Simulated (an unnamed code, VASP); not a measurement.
# One calculation of HfSiF, two programs

```xyz
3
Lattice="2.9411 0.0000 0.0000 -1.4706 2.5471 0.0000 0.0000 0.0000 6.1053" Properties=species:S:1:pos:R:3 pbc="T T T"
Hf    0.0000    0.0000    1.0291
Si    0.0000    0.0000    3.9079
F     1.4706    0.8490    4.2312
```

Alike in both runs: task single point; functional PBE; k mesh 6 × 6 × 4; occupations gaussian, width 0.1 eV; no spin polarisation.

|  | VASP | unnamed code |
| --- | --- | --- |
| version | VASP 6.6.1 | unnamed code |
| potentials or method | VASP PAW PBE potentials, release 64 (Hf_pv, Si, F) | scalar-relativistic, plane waves, PAW |
| plane-wave cutoff (eV) | 520 | 420 |
| valence electrons in the cell | 21 | 37 |

```csv
,VASP,unnamed code,unnamed code less VASP
gap on the k mesh at the Fermi level (eV),none,none,-
rms of the force components (eV/Å),1.491,1.469,-0.0212
```

Atom by atom the forces differ by 0.022 eV/Å (rms over components). A gap of «none» marks a metal or a gap that the smearing closes. With one functional, cell and mesh, what is left measures potentials, basis and numerics. The two sets of potentials don't hold the same shells in valence.

Caveats: the k mesh is coarse (spacing up to 0.41 Å⁻¹), so the values aren't converged; an odd number of electrons without spin polarisation forces a metal; a magnetic or distorted state may lie lower. Spin-orbit coupling is left out, which matters for the levels of Hf.

How long it took:

|  | VASP | unnamed code |
| --- | --- | --- |
| wall time | not given | 2.9 s |
| run on | 1 core | 1 thread |
| processor | Intel Xeon Platinum 8488C (Sapphire Rapids) | Intel Xeon at 2.7 GHz |
| launch command | `mpirun -np 1 vasp_std > vasp.out` | `dft run input.yaml --threads 1 --pin off --max-ram 2560MiB --backend cpu --events-out ev --progress --plain --runs-dir out` |

Each time is that of a single run on a host shared with other jobs, which can slow it. A run may also have computed things that aren't shown. The unnamed code was a development build. These times show the scale of the cost.
